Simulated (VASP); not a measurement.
# Whole or split: adsorption on fluorite HfO2(111), part 3 of 3

Do small molecules bind whole or split on this face, and how strongly? Model: fluorite HfO2(111), 2 x 2, three triple layers.

VASP 6.6.1, plane waves and PAW; the level of theory is named at each step.

So far: Starting point; Relax the state, PBE; Potential of the state, PBE; Free molecule: HCl, PBE.

### 7. Other level, r2SCAN+rVV10

The geometry is held, and the energy is taken at another level.

Level: r2SCAN with rVV10; plane waves and PAW (O, Hf_sv_GW, Cl, H).

System, named by how it was started: HCl on fluorite HfO2(111), 2 x 2, three triple layers. The cell holds 38 atoms: 24 O, 12 Hf, 1 Cl and 1 H. Cell: a = 7.184 Å, b = 7.184 Å, c = 23.592 Å, α = 90.0°, β = 90.0°, γ = 120.0°. It derives from HfO2. Vacuum lies along c.

File INCAR:

```
SYSTEM = Hf12HClO24
PREC = Normal
ENCUT = 400
EDIFF = 1E-05
NELM = 120
ISMEAR = 0
SIGMA = 0.05
LREAL = Auto
ALGO = Normal
METAGGA = R2SCAN
LUSE_VDW = .TRUE.
IVDW_NL = 2
BPARAM = 11.95
CPARAM = 0.0093
LASPH = .TRUE.
NBANDS = 176
LORBIT = 11
LWAVE = .FALSE.
LCHARG = .FALSE.
KPAR = 4
IDIPOL = 3
LDIPOL = .TRUE.
DIPOL = 0.5 0.5 0.463
ISYM = 0
```

File POSCAR:

```
Hf12HClO24
1.0
    7.1842048970      0.0000000000      0.0000000000
   -3.5921024480      6.2217039470      0.0000000000
    0.0000000000      0.0000000000     23.5919561660
O Hf Cl H
24 12 1 1
Selective dynamics
Direct
    0.0000000000      0.0000000000      0.2967113010  F F F
    0.0000000000      0.5000000000      0.2967113010  F F F
    0.5000000000      0.0000000000      0.2967113010  F F F
    0.5000000000      0.5000000000      0.2967113010  F F F
    0.3333333340      0.1666666670      0.3588710330  F F F
    0.3333333340      0.6666666670      0.3588710330  F F F
    0.8333333330      0.1666666670      0.3588710330  F F F
    0.8333333330      0.6666666670      0.3588710330  F F F
    0.1724841413      0.3447146979      0.4215532550  T T T
    0.1828642418      0.8342830541      0.4191815369  T T T
    0.6607067866      0.3214976568      0.4156970928  T T T
    0.6514256479      0.8340635265      0.4191550630  T T T
    0.9944429260      0.9889470803      0.4715222877  T T T
    0.9741689362      0.4972407276      0.4816496836  T T T
    0.5096429480      0.0189912087      0.4894849440  T T T
    0.5233027896      0.4973816858      0.4816909644  T T T
    0.2943562691      0.1810963980      0.5460669728  T T T
    0.3147842895      0.6294993267      0.5352482581  T T T
    0.8870840624      0.1812453329      0.5461011403  T T T
    0.8409204703      0.6814486639      0.5485803167  T T T
    0.2142439979      0.4281109764      0.6238466939  T T T
    0.1909250942      0.8309697803      0.6029585653  T T T
    0.6622955788      0.3245490329      0.6021507451  T T T
    0.6403144819      0.8309183808      0.6029235364  T T T
    0.1666666660      0.3333333340      0.3277911670  F F F
    0.1666666660      0.8333333340      0.3277911670  F F F
    0.6666666670      0.3333333340      0.3277911670  F F F
    0.6666666670      0.8333333340      0.3277911670  F F F
    0.3305126722      0.1677127271      0.4515939954  T T T
    0.3345901769      0.6690465801      0.4486389361  T T T
    0.8373038423      0.1676841658      0.4515939770  T T T
    0.8343669306      0.6686289285      0.4481950976  T T T
    0.9911543130      0.9820359569      0.5841658633  T T T
    0.0039604002      0.5071563084      0.5711500286  T T T
    0.5025665095      0.0049437161      0.5764731467  T T T
    0.5034435978      0.5071206921      0.5711545529  T T T
    0.0099786042      0.0195734397      0.6872593083  T T T
    0.1772442246      0.3540418940      0.6606409504  T T T
```

File KPOINTS:

```
Automatic mesh
0
Gamma
3 3 1
0 0 0
```

PAW data sets: O, Hf_sv_GW, Cl and H (PBE family, release 64).

Command:

```
mpirun -np 4 vasp_std
```

Output:

```text
[banner, memory and clock lines left out]
running    4 mpi-ranks, on    1 nodes
[...]
|                                                                             |
|               ----> ADVICE to this user running VASP <----                  |
|                                                                             |
|     You have switched on vdW-DFT.                                           |
|     This routine was written and supplied by Jiri Klimes. We recommend      |
|     that you carefully read and cite the following publications:            |
|       J. Klimes, D.R. Bowler, A. Michelides                                 |
|          J. Phys.: Cond Matt. 22 022201 (2010)                              |
|       J. Klimes, D.R. Bowler, A. Michelides                                 |
|          Phys. Rev. B. 83, 195131 (2011)                                    |
|     and references therein.                                                 |
|                                                                             |

[...]
Total rVV10 correction in eV:     10.1218727   361.5841897
DAV:  22    -0.850744489682E+03   -0.43208E-04   -0.81958E-06  1344   0.111E-02    0.449E-02
Total rVV10 correction in eV:     10.1217130   361.5842699
Total rVV10 correction in eV:     10.1217130   361.5842699
Total rVV10 correction in eV:     10.1217130   361.5842699
Total rVV10 correction in eV:     10.1217130   361.5842699
DAV:  23    -0.850744633869E+03   -0.14419E-03   -0.22276E-05  1528   0.135E-02    0.151E-02
Total rVV10 correction in eV:     10.1216275   361.5842877
Total rVV10 correction in eV:     10.1216275   361.5842877
Total rVV10 correction in eV:     10.1216275   361.5842877
Total rVV10 correction in eV:     10.1216275   361.5842877
DAV:  24    -0.850744641784E+03   -0.79154E-05   -0.14642E-05  1456   0.116E-02
Total rVV10 correction in eV:     10.1215420   361.5842894
Total rVV10 correction in eV:     10.1215420   361.5842894
Total rVV10 correction in eV:     10.1215420   361.5842894
Total rVV10 correction in eV:     10.1215420   361.5842894
Total rVV10 correction in eV:     10.1215848   361.5843001
Total rVV10 correction in eV:     10.1215848   361.5843001
Total rVV10 correction in eV:     10.1215848   361.5843001
Total rVV10 correction in eV:     10.1215848   361.5843001
   1 F= -.85074464E+03 E0= -.85074464E+03  d E =-.680969E-14
```

Wall time 13 min (4 MPI ranks of Intel Xeon Platinum 8488C (Sapphire Rapids), shared host); peak memory 5 GiB.

Parts of OUTCAR (step 7):

```text
  Total      -51.3229002    -48.3375320    -24.1457242     -0.0473405      0.8463101     -0.0273318
  in kB      -77.9775827    -73.4417556    -36.6858692     -0.0719270      1.2858434     -0.0415266
  external PRESSURE =     -62.7017358 kB  Pullay stress =       0.0000000 kB

 POSITION                                       TOTAL-FORCE (eV/Angst)
 -----------------------------------------------------------------------------------
      0.00000      0.00000      7.00000        -0.001854     -0.103987     -0.477503
     -1.79605      3.11085      7.00000        -0.009731      0.085966     -0.422412
      3.59210      0.00000      7.00000        -0.001351     -0.081890     -0.429301
      1.79605      3.11085      7.00000         0.007354      0.086405     -0.422814
      1.79605      1.03695      8.46647        -0.917738     -0.055429      0.227289
      0.00000      4.14780      8.46647        -0.004346     -0.513775     -1.032964
      5.38815      1.03695      8.46647         0.918725     -0.053337      0.235763
      3.59210      4.14780      8.46647         0.005624      0.457529      0.598339
      0.00091      2.14471      9.94527        -0.000848      0.016319      0.025305
     -1.68310      5.19066      9.88931         0.016871     -0.006085      0.007231
      3.59180      2.00026      9.80711        -0.000418      0.000045     -0.021365
      1.68393      5.18930      9.88869        -0.018140     -0.001607      0.005736
      3.59188      6.15294     11.12413        -0.000367     -0.008444     -0.044535
      5.21249      3.09368     11.36306        -0.031143      0.012997      0.006420
[...]
-----------------------------------------------------------------------------------
    total drift:                                0.000917     -0.016787      0.040445

  FREE ENERGIE OF THE ION-ELECTRON SYSTEM (eV)
  ---------------------------------------------------
  free  energy   TOTEN  =      -850.7446417842 eV

  energy  without entropy=     -850.7446417842  energy(sigma->0) =     -850.74464178

[... 2 parts as in an earlier step ...]

[... 1 further part left out ...]
[key lines of the parts left out:]
E-fermi :  -1.7251
```

Read from the output:

| Item | Value |
| --- | --- |
| energy(sigma→0) of the program | -850.7446 eV |

### 8. The energy by hand

For “HCl, whole”, from the relaxed energies at PBE+D3(BJ): [-405.185 − (-397.257) − (1) × (-6.103)] = -1.82 eV.

### 9. All members

LASPH is off in runs at PBE and on in runs at PBE and r2SCAN; a level named twice has it in cells with d or f elements alone.

The other members went through these steps as far as the tables show, with one cutoff; 31 runs are not shown, of which 12 ended short or failed. The session took 76 core hours (wall time by ranks) on a shared machine.

Adsorption energy against the free molecule; static energies, no zero-point or thermal terms; level: Fermi level of a metal, highest filled level otherwise.

```
       state  from state  gas taken up (+) or given off (-)  energy, PBE+D3(BJ) (eV)  energy, r2SCAN+rVV10 (eV)
       clean                                                                                                   
  H2O, split       clean                             +1 H2O                    -1.54                      -1.74
  HCl, whole       clean                             +1 HCl                    -1.82                      -1.99
  HCl, split       clean                             +1 HCl                    -1.83                      -1.99
CH3OH, split       clean                           +1 CH3OH                    -1.72                      -1.90
  H2S, split       clean                             +1 H2S                    -1.33                      -1.42
```

A blank entry does not apply, was not run or did not finish.

```
       state  level below the vacuum (eV)  gap (eV)  nearest pair between the added atoms and the rest  its distance (Å)  residual force where the relaxation ended short (eV/Å)
       clean                         6.91      4.18                                                                                                                             
  H2O, split                         6.52      4.24                                                H-O              1.00                                                        
  HCl, whole                         7.37      4.15                                                H-O              0.98                                                        
  HCl, split                         7.38      4.13                                                H-O              0.98                                                    0.07
CH3OH, split                         6.14      4.15                                                H-O              1.00                                                        
  H2S, split                         6.53      3.36                                                H-O              1.00
```

### 10. Summary of results

| Item | Value |
| --- | --- |
| H2O, split | binding -1.54 eV |
| HCl, whole | binding -1.82 eV |
| HCl, split | binding -1.83 eV |
| CH3OH, split | binding -1.72 eV |
| H2S, split | binding -1.33 eV |

At PBE+D3(BJ), taking the lower tabled end of each molecule, HCl binds most strongly (-1.83 eV) and, of those with both ends, HCl least (-1.83 eV). For HCl both starts end within 0.05 eV of each other. The names give the start; a molecule may split or join in the relaxation. HCl started whole and ended with a hydrogen bound to the surface. r2SCAN+rVV10 on the same geometries moves the energies by -0.20 to -0.08 eV. The level below the vacuum on the upper side spans 6.14 eV (“CH3OH, split”) to 7.38 eV (“HCl, split”). Vacuum levels are VASP's own where it printed one and read from the planar potential otherwise; the two differ by up to about 0.05 eV, so smaller differences between rows mean nothing. Begun but not finished, and so missing from tables and rankings: H2O, whole, CH3OH, whole and H2S, whole. Relaxations that ended short were kept, and marked by their residual force, under a picked 0.12 eV/Å. LASPH was not set alike in all relaxations (it was off for H2O, HCl, CH3OH and H2S), an untested inconsistency in the differences. Energies that differ by a few hundredths of an eV are ties at this force threshold. One start was relaxed for each state, in a small cell at high coverage; entropy of the gases, which favours steps that give off gas, is left out.

[Lines on the potential files, build, host, timing and source positions are cut from VASP's logs without a mark.]

[Logs are printed without paths, hosts, clocks, repeated set-up lines and the standing remarks that a program may print on its own settings, such as how far it seeks lower states.]

[Hosts, paths, dates, database ids (printed as entryN), source tags and the programs' standing remarks are cut or masked in the printed files.]

[In band tables of VASP the shares of atoms and orbitals are scaled to a sum of 1 inside the atoms' spheres.]
